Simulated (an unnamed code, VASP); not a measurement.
# Si2Ni in two plane-wave programs

One calculation is typed for both programs; each brings its own data sets. How far apart do they land? The structure shown is the end of the unnamed-code relaxation below.

Calculated with the unnamed code; plane waves, with VASP 6.6.1 beside it; PBEsol.

## 1. Starting point

It takes space group I4/mmm (No. 139, tetragonal). The conventional cell has a = 3.792 Å, b = 3.792 Å, c = 5.445 Å, α = 90.00°, β = 90.00°, γ = 90.00°. Nearest to Ni lie 8 Si at 2.33 Å. Nearest to Si lie 4 Ni at 2.33 Å. Farther neighbours are not listed.

## 2. The unnamed code: relaxation, PBEsol

The unnamed code runs on its PAW soft_1 files.

This run makes the geometry at which the two programs are then compared.

input.yaml

```yaml
crystal:
  lattice:
    - [3.8023832175, 0.0, 0.0]
    - [0.0, 3.8023832175, 0.0]
    - [0.0, 0.0, 5.44476759]
  atoms:
    - { symbol: Ni, position: [0.0, 0.0, 0.0] }
    - { symbol: Ni, position: [0.5, 0.5, 0.5] }
    - { symbol: Si, position: [0.5, 0.0, 0.25] }
    - { symbol: Si, position: [0.5, 0.0, 0.75] }
    - { symbol: Si, position: [0.0, 0.5, 0.75] }
    - { symbol: Si, position: [0.0, 0.5, 0.25] }
kpoints:
  mp_grid: { grid: [11, 11, 8] }
scf:
  occupations: { method: fermi_dirac, width: 0.05 }
hamiltonian:
  xc: pbesol
  pseudopotentials: { kind: paw, paw: { folder: soft_1 }, xc_functional: pbe }
basis:
  ecutwfc: 600
output:
  forces: true
  stress: true
relax:
  f_tol: 0.005
  max_steps: 70
  cell: { stress_tol: 0.02, p_target: 0, fix: [c, alpha, beta, gamma] }
```

Started as:

```console
> dft run input.yaml --threads 4 --pin off --max-ram 10240MiB --backend cpu --events-out ev --progress --plain --runs-dir out
```

Numbers of over 12 decimals in the logs are rounded to 6 here.

The log of the run:

```text
Engine: dft, aarch64-unknown-linux-gnu
Pseudopotentials: kind: paw
Pseudopotential: Ni, paw, valence charge 18, recommended cutoff 420 eV (normal), soft_1/Ni.paw
Pseudopotential: Si, paw, valence charge 4, recommended cutoff 420 eV (normal), soft_1/Si.paw
Functional definition: PBEsol
  exchange = pbesol_x
  correlation = pbesol_c
Crystal: 6 atoms, lattice volume = 78.721 Å³
Basis set: ecut = 600 eV, 2637 PW (Γ), exchange–correlation on 64×64×90 points (8 copies of the dense FFT grid, shifted against one another)
Bands: 32, of which v1, the nominal top of the filled ones, is band 26 counted from 1 (25 counted from 0)
Symmetry: 32 space group operations
Space group: I4/mmm (ITA 139), of the structure as read, at distance tolerance 4.3e-5 Å
k-points: 105 of 968
Non-local potential: Ni, projectors of the file, l = 0: 3, l = 1: 2, l = 2: 3, l = 3: 1
Non-local potential: Si, projectors of the file, l = 0: 2, l = 1: 2, l = 2: 1
PAW form: soft (Blöchl's): semilocal exchange-correlation on the pseudo side does not see the compensation charge
PAW frozen core: Ni, regenerated for the run's functional, and the local potential with it (the file was generated under x = pbe(κ = 0.804, μ = 0.219515), c = pbe(β = 0.066725))
PAW frozen core: Si, regenerated for the run's functional, and the local potential with it (the file was generated under x = pbe(κ = 0.804, μ = 0.219515), c = pbe(β = 0.066725))
PAW one-centre angular grid: Ni, 590 points (default); XC on 64 Gauss nodes
PAW one-centre angular grid: Si, 110 points (default); XC on 64 Gauss nodes
Initial density: superposition of atomic densities (chi_scale 0.1, normalization cell, long waves kept (reshape's long-wave potential 0.00 eV rms))
Initial wavefunctions: pseudopotential atomic-orbital guess
Functional: x = pbesol(κ = 0.804, μ = 0.123457), c = pbesol(β = 0.046)
SCF iter   1: F=—  HF=-14100.393445 eV  |F-HF|=—  |Δ(HF+E_count)|=         —  Δρ=8.49e-2  dr2=7.59e0  ethr=3.10e-3  ⟨swp⟩=6.2  Hψ=16127  notcnv=0  defer=1
preconditioner: auto → Kerker (q_TF=auto, 2.546 Å⁻¹)  [metal: Δε(μ)=0.013 eV  Ē_g=8.050 eV  σ=0.050 eV  W_gap=0.07  n_scr=20 (ndim 8)  ℏωp=25.1 eV  f_vac=0.000  D(μ)=1.49/eV (n_scr^D=6)]
SCF iter   2: F=—  HF=-14099.351521 eV  |F-HF|=—  |Δ(HF+E_count)|=    1.04e0  Δρ=3.84e-2  dr2=2.07e0  ethr=3.10e-3  ⟨swp⟩=2.3  Hψ=5572  notcnv=0  defer=67
SCF iter   3: F=—  HF=-14098.747265 eV  |F-HF|=—  |Δ(HF+E_count)|=   6.04e-1  Δρ=2.62e-2  dr2=5.62e-1  ethr=3.10e-3  ⟨swp⟩=2.5  Hψ=5761  notcnv=0  defer=67
SCF iter   4: F=—  HF=-14098.661819 eV  |F-HF|=—  |Δ(HF+E_count)|=   8.54e-2  Δρ=1.05e-2  dr2=6.34e-2  ethr=1.08e-3  ⟨swp⟩=2.8  Hψ=5739  notcnv=0  defer=45
SCF iter   5: F=—  HF=-14098.662227 eV  |F-HF|=—  |Δ(HF+E_count)|=   4.08e-4  Δρ=6.76e-3  dr2=3.06e-2  ethr=1.22e-4  ⟨swp⟩=2.2  Hψ=5112  notcnv=0  defer=41
SCF iter   6: F=—  HF=-14098.660859 eV  |F-HF|=—  |Δ(HF+E_count)|=   1.37e-3  Δρ=3.38e-3  dr2=8.03e-3  ethr=5.88e-5  ⟨swp⟩=1.0  Hψ=3319  notcnv=0  defer=41
SCF iter   7: F=—  HF=-14098.660055 eV  |F-HF|=—  |Δ(HF+E_count)|=   8.04e-4  Δρ=5.35e-4  dr2=2.22e-4  ethr=1.54e-5  ⟨swp⟩=1.1  Hψ=3362  notcnv=0  defer=41
SCF iter   8: F=—  HF=-14098.660066 eV  |F-HF|=—  |Δ(HF+E_count)|=   1.02e-5  Δρ=3.74e-5  dr2=1.32e-6  ethr=4.27e-7  ⟨swp⟩=2.3  Hψ=5261  notcnv=0  defer=40
SCF iter   9: F=—  HF=-14098.660127 eV  |F-HF|=—  |Δ(HF+E_count)|=   6.15e-5  Δρ=1.02e-5  dr2=7.04e-8  ethr=1.92e-10  ⟨swp⟩=3.7  Hψ=15522  notcnv=0
SCF iter  10: F=-14098.660127 eV  HF=-14098.660127 eV  |F-HF|=7.28e-11  |Δ(HF+E_count)|=   2.03e-9  Δρ=9.55e-7  dr2=3.83e-10  ethr=1.35e-10  ⟨swp⟩=2.1  Hψ=11484  notcnv=0
SCF 1 converged in 10 iterations: F = -14098.660127 eV  dr2 = 3.83e-10
  greatest PAW one-centre occupation: 1.000 electrons in one spin orbital (limit 2), on the Ni atom at site 1 (counted from 0), in its partial waves of l = 1
relax step   1: F+E_penalty+E_count = -14098.66012699 eV  Δ(F+E_penalty+E_count) = +0.000e0 eV  max|allowed force component| = 3.469e-17 eV/Å  Δτ_max = 0.0000 Å  P = -1.006 GPa  Ω = 78.721 Å³  fix = [c, alpha, beta, gamma]  reactions: c -1.351 GPa  (10 SCF iters, dr2 threshold 1.00e-7 eV, accepted)
[...]
relax step   2: F+E_penalty+E_count = -14098.66095068 eV  Δ(F+E_penalty+E_count) = -8.237e-4 eV  max|allowed force component| = 4.626e-18 eV/Å  Δτ_max = 0.0000 Å  P = -0.608 GPa  Ω = 78.518 Å³  energy of the carried Pulay correction = +2.508e-5 eV  fix = [c, alpha, beta, gamma]  reactions: c -0.975 GPa  (6 SCF iters, dr2 threshold 6.00e-7 eV, accepted)
[...]
relax step   3: F+E_penalty+E_count = -14098.66125132 eV  Δ(F+E_penalty+E_count) = -3.006e-4 eV  max|allowed force component| = 1.619e-17 eV/Å  Δτ_max = 0.0000 Å  P = -0.189 GPa  Ω = 78.308 Å³  energy of the carried Pulay correction = +5.112e-5 eV  fix = [c, alpha, beta, gamma]  reactions: c -0.584 GPa  (6 SCF iters, dr2 threshold 4.51e-7 eV, accepted)
[...]
relax step   4: F+E_penalty+E_count = -14098.66120069 eV  Δ(F+E_penalty+E_count) = +5.063e-5 eV  max|allowed force component| = 5.667e-17 eV/Å  Δτ_max = 0.0000 Å  P = -0.189 GPa  Ω = 78.308 Å³  fix = [c, alpha, beta, gamma]  reactions: c -0.584 GPa  stress off target by 8.20e-3 GPa on what of the cell is left free  SCF on the basis re-selected at this cell (its energy is not comparable with the rows above)  (6 SCF iters)
basis re-selected at this cell: Δ(F+E_penalty+E_count) = +5.063e-5 eV, ΔP = +0.000 GPa vs the last step (what re-selecting the basis moved, of the pressure what is left beyond the Pulay correction that the steps carried, after the strain that the cell walked since its last selection, with what the two solves' SCF thresholds leave and, on support functions, any second-order correction that the steps lacked; it is no m [...]
SCF converged after 6 iterations
Free energy (F): -14098.661201 eV
Harris-Foulkes:  -14098.661201 eV  (|F-HF|=5.46e-12)
Internal energy: -14098.647408 eV  (E = F + TS)
E sigma→0 (E₀):  -14098.654304 eV
Entropy (-TS):   -0.013793 eV (-2.299 meV/atom)
Fermi energy:    13.257239 eV
--- Per-component energies (eV) ---
  E_band       = -689.158561
  E_kinetic    = 859.749109
  E_local      = -8390.691983  (includes V_loc(G=0)·N_el)
  E_nonlocal   = -149.723213
  E_hartree    = 4338.440046
  E_xc         = -457.000840
  E_vxc        = -494.083319  (∫ρ·V_xc dr)
  E_paw        = -5229.399223  (= ΣΔE_a)
  E_vpaw       = -1191.289536  (= ΣTr[D̂ρ^β])
  E_aug_tail   = 0.000553  (compensation charges beyond the density's cutoff)
  E_ewald      = -5070.542676
  E_core_change = 0.520821  (= ΣΔE_core)
  E_smearing   = -0.013793  (= −TS)
  E_closure    = 0.000000  (closes the sum)
  Σ components = -14098.661201   (vs F -14098.661201, Δ=0.00e0)
--- Forces (eV/Å), atoms counted from 1 ---
  atom   1  Ni    -0.00000000    -0.00000000     0.00000000
  atom   2  Ni     0.00000000     0.00000000     0.00000000
  atom   3  Si     0.00000000     0.00000000     0.00000000
  atom   4  Si     0.00000000    -0.00000000    -0.00000000
  atom   5  Si     0.00000000     0.00000000     0.00000000
  atom   6  Si     0.00000000    -0.00000000     0.00000000
  max |Σ_I F_I| component: 2.78e-17 eV/Å
--- Stress (GPa, compression-positive) ---
        0.008196       0.000000       0.000000
        0.000000       0.008196       0.000000
        0.000000       0.000000      -0.583831
  P = ⅓ Tr σ = -0.1891 GPa (-1.891 kbar)
--- Relaxed structure (3 steps of the walk, 3 accepted, 1 SCFs on fresh bases) ---
  F+E_penalty+E_count = -14098.66120069 eV   max|allowed force component| = 5.667e-17 eV/Å   (the final SCF, on the basis selected at the relaxed cell)
  cell:  # Å, volume = 78.3078 Å³
    - [3.792389, 0, 0.0]
    - [0, 3.792389, 0.0]
    - [0.0, 0.0, 5.44476759]
  atoms:
    - { symbol: Ni, position: [0, 0, 0] }
    - { symbol: Ni, position: [0.5, 0.5, 0.5] }
    - { symbol: Si, position: [0.5, 0, 0.25] }
    - { symbol: Si, position: [0.5, 0, 0.750000] }
    - { symbol: Si, position: [0, 0.5, 0.750000] }
    - { symbol: Si, position: [0, 0.5, 0.25] }
```

Wall time 26 s (4 threads of Arm Neoverse V1, shared host); peak memory 0.66 GiB.

The column dr2 measures how far the density is from self-consistency, as an energy; F and HF (Harris–Foulkes) agree once it is small.

## 3. VASP: single point, PBEsol, pair 1

The same cell, functional, mesh and smearing now go to VASP, with its own data sets.

Lines of VASP's logs that name or quote its potential files are left out.

INCAR

```
SYSTEM = Si2Ni
PREC = Accurate
ENCUT = 600
EDIFF = 1E-06
NELM = 120
ISMEAR = -1
SIGMA = 0.05
LREAL = .FALSE.
ALGO = Normal
GGA = PS
NBANDS = 24
LASPH = .TRUE.
LORBIT = 11
LWAVE = .FALSE.
LCHARG = .FALSE.
ISIF = 2
GGA_COMPAT = .FALSE.
KPAR = 2
```

POSCAR

```
Si2Ni
1.0
    3.7923888947      0.0000000000      0.0000000000
    0.0000000000      3.7923888947      0.0000000000
    0.0000000000      0.0000000000      5.4447675900
Ni Si
2 4
Direct
    0.0000000000      0.0000000000      0.0000000000
    0.5000000000      0.5000000000      0.5000000000
    0.5000000000      0.0000000000      0.2500000000
    0.5000000000      0.0000000000      0.7500000000
    0.0000000000      0.5000000000      0.7500000000
    0.0000000000      0.5000000000      0.2500000000
```

KPOINTS

```
Automatic mesh
0
Gamma
11 11 8
0 0 0
```

Potentials, in the order of the species: Ni and Si (PBE family, release 64).

Started as:

```console
> mpirun -np 2 vasp_std
```

The log of the run:

```text
[banner, memory and clock lines left out]
running    2 mpi-ranks, on    1 nodes
 distrk:  each k-point on    1 cores,    2 groups
 distr:  one band on    1 cores,    1 groups

 POSCAR found type information on POSCAR NiSi
 POSCAR found :  2 types and       6 ions
|                                                                             |
|               ----> ADVICE to this user running VASP <----                  |
|                                                                             |
|     You enforced a specific xc type in the INCAR file but a different       |
|     [... a line on the potential file left out ...]
|     I HOPE YOU KNOW WHAT YOU ARE DOING!                                     |
|                                                                             |

 LDA part: xc-table for (Slater+PW92), standard interpolation
 POSCAR, INCAR and KPOINTS ok, starting setup
 FFT: planning ... GRIDC
 FFT: planning ... GRID_SOFT
 FFT: planning ... GRID
 WAVECAR not read
 entering main loop
       N       E                     dE             d eps       ncg     rms          rms(c)
DAV:   1     0.205952253075E+03    0.20595E+03   -0.17017E+04  5040   0.175E+03
DAV:   2    -0.262748167242E+02   -0.23223E+03   -0.22355E+03  5048   0.338E+02
DAV:   3    -0.420700101762E+02   -0.15795E+02   -0.15328E+02  6528   0.992E+01
DAV:   4    -0.425170692863E+02   -0.44706E+00   -0.44560E+00  5936   0.160E+01
DAV:   5    -0.425337129619E+02   -0.16644E-01   -0.16636E-01  6912   0.308E+00    0.244E+01
DAV:   6    -0.520027218975E+02   -0.94690E+01   -0.14037E+02  6304   0.208E+02    0.360E+01
DAV:   7    -0.382806122345E+02    0.13722E+02   -0.35280E+01  5960   0.126E+02    0.758E+00
DAV:   8    -0.381068595603E+02    0.17375E+00   -0.86414E+00  7632   0.381E+01    0.447E+00
DAV:   9    -0.379684778759E+02    0.13838E+00   -0.95713E-01  7128   0.148E+01    0.983E-01
DAV:  10    -0.379658758243E+02    0.26021E-02   -0.20099E-02  7344   0.186E+00    0.551E-01
DAV:  11    -0.379636696347E+02    0.22062E-02   -0.45448E-03  6184   0.413E-01    0.106E-01
DAV:  12    -0.379637305114E+02   -0.60877E-04   -0.33538E-04  7088   0.232E-01    0.829E-02
DAV:  13    -0.379637044498E+02    0.26062E-04   -0.27932E-04  7128   0.312E-01    0.242E-02
DAV:  14    -0.379637022855E+02    0.21643E-05   -0.29362E-05  7136   0.887E-02    0.395E-03
DAV:  15    -0.379637023808E+02   -0.95330E-07   -0.61731E-07  3904   0.644E-03
   1 F= -.37963702E+02 E0= -.37956679E+02  d E =-.140474E-01
```

From OUTCAR (step 3):

```text
ion  position               nearest neighbor table
   1  0.000  0.000  0.000-   3 2.33   4 2.33   5 2.33   6 2.33   5 2.33   6 2.33   3 2.33   4 2.33

  LATTYP: Found a simple tetragonal cell.
 ALAT       =     3.7923888947
 C/A-ratio  =     1.4357091905

 Subroutine GETGRP returns: Found 16 space group operations
 (whereof 16 operations were pure point group operations)

The static configuration has the point symmetry D_4h.

 Found    105 irreducible k-points:

   k-points           NKPTS =    105   k-points in BZ     NKDIM =    105   number of bands    NBANDS=     24

   dimension x,y,z NGX =    30 NGY =   30 NGZ =   48
   dimension x,y,z NGXF=    60 NGYF=   60 NGZF=   96

   ENCUT  =  600.0 eV  44.10 Ry    6.64 a.u.   7.57  7.57 10.87*2*pi/ulx,y,z

   NELECT =      36.0000    total number of electrons

 k-points in reciprocal lattice and weights: Automatic mesh
   0.00000000  0.00000000  0.00000000       0.001
   0.09090909  0.00000000  0.00000000       0.004
   0.18181818  0.00000000  0.00000000       0.004
   0.27272727  0.00000000  0.00000000       0.004
   0.36363636  0.00000000  0.00000000       0.004
   0.45454545  0.00000000  0.00000000       0.004
   0.09090909  0.09090909  0.00000000       0.004
   0.18181818  0.09090909  0.00000000       0.008
   0.27272727  0.09090909  0.00000000       0.008
[...]
0.45454545  0.36363636  0.50000000       0.008
   0.45454545  0.45454545  0.50000000       0.004

 average (electrostatic) potential at core
       1 -82.0414       2 -82.0414       3 -79.5223       4 -79.5223       5 -79.5223
       6 -79.5223

 E-fermi :  10.4820

 k-point     1 :       0.0000    0.0000    0.0000
  band No.  band energies     occupation
    ...
     13       6.9386      2.00000
     14       6.9592      2.00000
     15       7.3310      2.00000
     16      10.1443      1.99767
     17      10.2921      1.95618
     18      11.8751      0.00000
     19      12.1497      0.00000
     20      12.1497      0.00000
     21      12.3400      0.00000
     22      12.6175      0.00000
    ...

 k-point     2 :       0.0909    0.0000    0.0000
  band No.  band energies     occupation
    ...
     13       6.9062      2.00000
     14       7.2205      2.00000
     15       7.3972      2.00000
     16      10.1749      1.99571
     17      10.3033      1.94552
     18      11.2842      0.00000
     19      11.4885      0.00000
     20      12.1594      0.00000
     21      12.1762      0.00000
     22      12.7425      0.00000
    ...

 k-point     3 :       0.1818    0.0000    0.0000
  band No.  band energies     occupation
    ...
     13       6.9086      2.00000
     14       7.4636      2.00000
     15       7.5973      2.00000
     16       9.5943      2.00000
     17       9.9982      1.99987
     18      10.5837      0.23164
     19      11.5155      0.00000
     20      12.2591      0.00000
     21      12.3709      0.00000
     22      13.0998      0.00000
    ...

  Total        0.0678945      0.0678945     -0.2342827      0.0000000     -0.0000000      0.0000000
  in kB        1.3891217      1.3891217     -4.7934227      0.0000000     -0.0000000      0.0000000
  external PRESSURE =      -0.6717264 kB  Pullay stress =       0.0000000 kB

  energy-cutoff  :      600.00
  volume of cell :       78.31
      direct lattice vectors                 reciprocal lattice vectors
     3.792388895  0.000000000  0.000000000     0.263686037  0.000000000  0.000000000
     0.000000000  3.792388895  0.000000000     0.000000000  0.263686037  0.000000000
     0.000000000  0.000000000  5.444767590     0.000000000  0.000000000  0.183662568

 POSITION                                       TOTAL-FORCE (eV/Angst)
 -----------------------------------------------------------------------------------
      0.00000      0.00000      0.00000         0.000000      0.000000      0.000000
      1.89619      1.89619      2.72238        -0.000000     -0.000000     -0.000000
      1.89619      0.00000      1.36119         0.000000      0.000000      0.000000
      1.89619      0.00000      4.08358        -0.000000      0.000000      0.000000
      0.00000      1.89619      4.08358         0.000000      0.000000      0.000000
      0.00000      1.89619      1.36119         0.000000      0.000000      0.000000
 -----------------------------------------------------------------------------------
    total drift:                                0.000000      0.000000      0.000000

  FREE ENERGIE OF THE ION-ELECTRON SYSTEM (eV)
  ---------------------------------------------------
  free  energy   TOTEN  =       -37.9637023808 eV

  energy  without entropy=      -37.9496549464  energy(sigma->0) =      -37.95667866

 total charge
# of ion       s       p       d       tot
------------------------------------------
    1        0.569   0.820   8.461   9.850
    2        0.569   0.820   8.461   9.850
    3        0.738   0.849   0.000   1.587
    4        0.738   0.849   0.000   1.587
    5        0.738   0.849   0.000   1.587
    6        0.738   0.849   0.000   1.587
--------------------------------------------------
tot          4.090   5.038  16.921  26.049

[... 3 further parts left out ...]
```

The run ends at a pressure of -0.07 GPa.

## 4. Comparison

Known differences besides the potentials themselves: the data sets hold 52 valence electrons in the unnamed code (on its PAW soft_1 files) and 36 in VASP; the unnamed code makes its cores anew for this functional, VASP keeps those of its PBE data sets; the unnamed code's pressure holds a Pulay correction, VASP's none. Total energies have different zeros and are not compared.

Both answers:

```tsv
quantity	unnamed code	VASP	difference
pressure (GPa)	-0.19	-0.07	-0.12
```

## 5. The unnamed code: relaxation, PBEsol

This run makes the geometry at which the two programs are then compared. The cell compared in this pair holds 78.44 Å³, against 78.31 Å³ for the pair before.

The structure compared here is the end of the unnamed-code relaxation.

Edit input.yaml of step 2 so:

```diff
@@ -2,5 +2,5 @@
   lattice:
-    - [3.8023832175, 0.0, 0.0]
-    - [0.0, 3.8023832175, 0.0]
-    - [0.0, 0.0, 5.44476759]
+    - [3.792853435, 0.0, 0.0]
+    - [0.0, 3.792853435, 0.0]
+    - [0.0, 0.0, 5.49867618]
   atoms:
```

Started as:

```console
> dft run input.yaml --threads 4 --pin off --max-ram 10240MiB --backend cpu --events-out ev --progress --plain --runs-dir out
```

The log of the run:

```text
[...]
Crystal: 6 atoms, lattice volume = 79.103 Å³
Basis set: ecut = 600 eV, 2661 PW (Γ), exchange–correlation on 64×64×90 points (8 copies of the dense FFT grid, shifted against one another)
Bands: 32, of which v1, the nominal top of the filled ones, is band 26 counted from 1 (25 counted from 0)
Symmetry: 32 space group operations
[...]
k-points: 105 of 968
[...]
cell:  # Å, volume = 78.4356 Å³
    - [3.776831, 0, 0.0]
    - [0, 3.776831, 0.0]
    - [0.0, 0.0, 5.49867618]
  atoms:
    - { symbol: Ni, position: [0, 0, 0] }
    - { symbol: Ni, position: [0.500000, 0.500000, 0.500000] }
    - { symbol: Si, position: [0.500000, 0, 0.250000] }
    - { symbol: Si, position: [0.500000, 0, 0.750000] }
    - { symbol: Si, position: [0, 0.500000, 0.750000] }
    - { symbol: Si, position: [0, 0.500000, 0.250000] }
[key lines of the parts left out:]
SCF converged after 9 iterations
Free energy (F): -14098.656565 eV
Fermi energy:    13.223658 eV
P = ⅓ Tr σ = -0.4624 GPa (-4.624 kbar)
```

Wall time 32 s (4 threads of Arm Neoverse V1, shared host); peak memory 0.67 GiB.

(Part 1 of 2 ends here.)

[Lines on the potential files, build, host, timing and source positions are cut from VASP's logs without a mark.]

[Logs are printed without paths, hosts, clocks, repeated set-up lines and the standing remarks that a program may print on its own settings, such as how far it seeks lower states.]

[Hosts, paths, dates, database ids (printed as entryN), source tags and the programs' standing remarks are cut or masked in the printed files.]

[VASP runs that did not converge can be left out without a line of their own.]
